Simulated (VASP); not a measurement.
Output of a VASP run:

### OSZICAR
```
...
       N       E                     dE             d eps       ncg     rms          rms(c)
DAV:   1    -0.788732363493E+02   -0.77367E-03   -0.22968E-02  7168   0.101E+00    0.309E-02
DAV:   2    -0.788733048035E+02   -0.68454E-04   -0.70030E-04  4123   0.168E-01
   7 F= -.78873305E+02 E0= -.78870541E+02  d E =-.110218E-01
       N       E                     dE             d eps       ncg     rms          rms(c)
DAV:   1    -0.788733062964E+02   -0.69947E-04   -0.28438E-03  5347   0.351E-01    0.109E-02
DAV:   2    -0.788733178705E+02   -0.11574E-04   -0.11886E-04  3864   0.633E-02
   8 F= -.78873318E+02 E0= -.78870554E+02  d E =-.110349E-01
       N       E                     dE             d eps       ncg     rms          rms(c)
DAV:   1    -0.788743775711E+02   -0.10713E-02   -0.18762E-01  6944   0.276E+00    0.104E-01
DAV:   2    -0.788749336242E+02   -0.55605E-03   -0.65755E-03  7948   0.461E-01
   9 F= -.78874934E+02 E0= -.78872170E+02  d E =-.161575E-02
       N       E                     dE             d eps       ncg     rms          rms(c)
DAV:   1    -0.788750940517E+02   -0.71648E-03   -0.30115E-02  7091   0.110E+00    0.640E-02
DAV:   2    -0.788751609288E+02   -0.66877E-04   -0.12175E-03  3934   0.235E-01
  10 F= -.78875161E+02 E0= -.78872399E+02  d E =-.184306E-02
       N       E                     dE             d eps       ncg     rms          rms(c)
DAV:   1    -0.788746830093E+02    0.41104E-03   -0.11510E-01  6958   0.216E+00    0.989E-02
DAV:   2    -0.788750207228E+02   -0.33771E-03   -0.42329E-03  7436   0.370E-01
  11 F= -.78875021E+02 E0= -.78872261E+02  d E =-.170285E-02
       N       E                     dE             d eps       ncg     rms          rms(c)
DAV:   1    -0.788749703127E+02   -0.28730E-03   -0.71750E-02  6951   0.171E+00    0.500E-02
DAV:   2    -0.788751809833E+02   -0.21067E-03   -0.22638E-03  5240   0.278E-01
  12 F= -.78875181E+02 E0= -.78872419E+02  d E =-.186311E-02
       N       E                     dE             d eps       ncg     rms          rms(c)
DAV:   1    -0.788751183163E+02   -0.14800E-03   -0.18134E-02  6993   0.852E-01    0.288E-02
DAV:   2    -0.788751654738E+02   -0.47158E-04   -0.54199E-04  3612   0.141E-01
  13 F= -.78875165E+02 E0= -.78872404E+02  d E =-.184760E-02
       N       E                     dE             d eps       ncg     rms          rms(c)
DAV:   1    -0.788751797562E+02   -0.61440E-04   -0.67289E-03  7007   0.522E-01    0.153E-02
DAV:   2    -0.788751980811E+02   -0.18325E-04   -0.19810E-04  3591   0.829E-02
  14 F= -.78875198E+02 E0= -.78872437E+02  d E =-.188021E-02
       N       E                     dE             d eps       ncg     rms          rms(c)
DAV:   1    -0.788749123114E+02    0.26744E-03   -0.17864E-01  6937   0.275E+00    0.610E-02
DAV:   2    -0.788754665865E+02   -0.55428E-03   -0.57406E-03  7409   0.422E-01
  15 F= -.78875467E+02 E0= -.78872701E+02  d E =-.268505E-03
       N       E                     dE             d eps       ncg     rms          rms(c)
DAV:   1    -0.788754250455E+02   -0.51273E-03   -0.10471E-02  6915   0.668E-01    0.197E-02
DAV:   2    -0.788754539686E+02   -0.28923E-04   -0.30003E-04  3535   0.107E-01
  16 F= -.78875454E+02 E0= -.78872687E+02  d E =-.255888E-03
```

### OUTCAR
```
------------------------ aborting loop because EDIFF is reached ----------------------------------------
  FORCE on cell =-STRESS in cart. coord.  units (eV):
  Direction    XX          YY          ZZ          XY          YZ          ZX
  --------------------------------------------------------------------------------------
  Total        5.1828712      5.1813729      5.1797085     -0.0003025      0.0000153      0.0006392
  in kB       72.1701973     72.1493340     72.1261573     -0.0042126      0.0002133      0.0089000
  external PRESSURE =      72.1485629 kB  Pullay stress =       0.0000000 kB
  volume of cell :      115.06
      direct lattice vectors                 reciprocal lattice vectors
     4.863785000  0.000000000  0.000000000     0.205601193  0.000000000  0.000000000
     0.000000000  4.863785000  0.000000000     0.000000000  0.205601193  0.000000000
     0.000000000  0.000000000  4.863785000     0.000000000  0.000000000  0.205601193
 POSITION                                       TOTAL-FORCE (eV/Angst)
 -----------------------------------------------------------------------------------
      2.43207      2.43053      2.43241        -0.007380      0.007982      0.003241
      0.00023      0.00061      4.86273        -0.001175     -0.003664      0.007981
      4.86330      2.43170      1.21521         0.007984      0.001147      0.006128
      4.86266      2.43255      3.64714         0.017571     -0.011615      0.005432
      1.21649      4.86284      2.43209        -0.005159      0.009980     -0.000740
      3.64836      4.86253      2.43108        -0.003169      0.015972      0.015487
      2.43200      1.21743      0.00084        -0.004388     -0.016735     -0.010909
      2.43191      3.64885      0.00176        -0.004283     -0.003066     -0.026620
 -----------------------------------------------------------------------------------
    total drift:                               -0.000343     -0.002361      0.000553
  FREE ENERGIE OF THE ION-ELECTRON SYSTEM (eV)
  ---------------------------------------------------
  free  energy   TOTEN  =       -78.8754539686 eV

  energy  without entropy=      -78.8699206295  energy(sigma->0) =      -78.87268730

 reached required accuracy - stopping structural energy minimisation
```
(Selected blocks of OUTCAR.)

POSCAR:
```
SiMo3
1
    4.8637850000     0.0000000000     0.0000000000
    0.0000000000     4.8637850000     0.0000000000
    0.0000000000     0.0000000000     4.8637850000
Si Mo
2 6
Direct
  0.4985720000   0.4966530000   0.5040520000
 -0.0040940000   0.0005200000   0.0021880000
 -0.0052820000   0.5035400000   0.2524280000
  0.0005940000   0.5042600000   0.7459720000
  0.2521730000  -0.0083890000   0.4942050000
  0.7489270000  -0.0005050000   0.4935830000
  0.5064090000   0.2491080000   0.0085560000
  0.5027000000   0.7548140000  -0.0009830000
```

**Question.** Write an INCAR and KPOINTS that could have produced this output.

**Answer.** One answer among several that fit: the input of the run itself, PBE GGA, plane waves, VASP's PBE PAW potentials (set 64).

**INCAR**
```
SYSTEM = SiMo3
PREC = Accurate
ENCUT = 300
EDIFF = 1E-03
NELM = 100
ALGO = Normal
LREAL = .FALSE.
LASPH = .TRUE.
ISMEAR = 0
SIGMA = 0.05
GGA = PE
LMAXMIX = 4
LWAVE = .FALSE.
LCHARG = .FALSE.
ISIF = 2
IBRION = 2
NSW = 50
EDIFFG = -0.03
```

**KPOINTS**
```
K-points
0
G
 5 5 5
0.5 0.5 0.5
```

POTCAR, in this order: Si Mo_sv (PBE.64 set). Program: vasp_std.

At this cut-off the stress carries a Pulay error, which pulls relaxed volumes low.

The structure comes from a computed database's SiMo3 entry; how it stands against other phases isn't given here. In the starting cell atoms are displaced from their ideal sites. This run relaxes the ions in a fixed cell. The run is one of a series of settings (EDIFF = 1E-03, EDIFFG = -0.03, IBRION = 2, NSW = 50 against the base run), some of them coarse on purpose.
